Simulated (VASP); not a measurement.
Input:

```xyz
6
Lattice="3.8999 0.0000 0.0000 -1.9500 3.3774 0.0000 0.0000 0.0000 4.8174" Properties=species:S:1:pos:R:3 pbc="T T T"
Fe     0.0000     2.2516     3.2714
Fe     1.9500     1.1258     1.5461
Fe     0.0000     0.0000     2.4087
Fe     0.0000     0.0000     0.0000
Si     1.9500     1.1258     3.9446
Si     0.0000     2.2516     0.8728
```

Computed with PBEsol GGA, VASP's PBE PAW potentials (set 64) (plane waves; VASP). Run with 300 eV cut-off, 5×5×4 Γ-centred mesh, Fermi-Dirac smearing of 0.050 eV, potentials Fe Si.

At this cut-off the stress carries a Pulay error, which pulls relaxed volumes low. The run has a spin-polarised start.

### Question
The ions, cell shape and volume are relaxed. Which structure does the run end with?

### Answer

```xyz
6
Lattice="3.8852 0.0000 0.0000 -1.9426 3.3647 0.0000 0.0000 0.0000 4.7786" Properties=species:S:1:pos:R:3 pbc="T T T"
Fe     0.0000     2.2431     3.2393
Fe     1.9426     1.1216     1.5393
Fe     0.0000     0.0000     2.3893
Fe     0.0000     0.0000     0.0000
Si     1.9426     1.1216     3.9158
Si     0.0000     2.2431     0.8629
```
Space group P-3m1 (164), at a tolerance of 0.03 Å. The cell ends with 4.08 μB, on the sites 0.70 0.70 2.54 0.18 -0.02 -0.02 μB.

### Question
How do energy and volume change from the first to the last step?

### Answer
The energy (σ→0) changes by -2.2 meV/atom and the volume by -1.6 %, in 9 ionic steps.

The structure comes from a computed database's Fe2Si entry; how it stands against other phases isn't given here. This run relaxes it. Symmetry was kept, so distortions that lower it aren't found. The k-mesh is coarse (spacing up to 0.37 per Å, 2π included), so the numbers may not be converged in it. The run is one of a series of settings (EDIFFG = -0.01, IBRION = 2, ISIF = 3, NSW = 50 against the base run), some of them coarse on purpose.
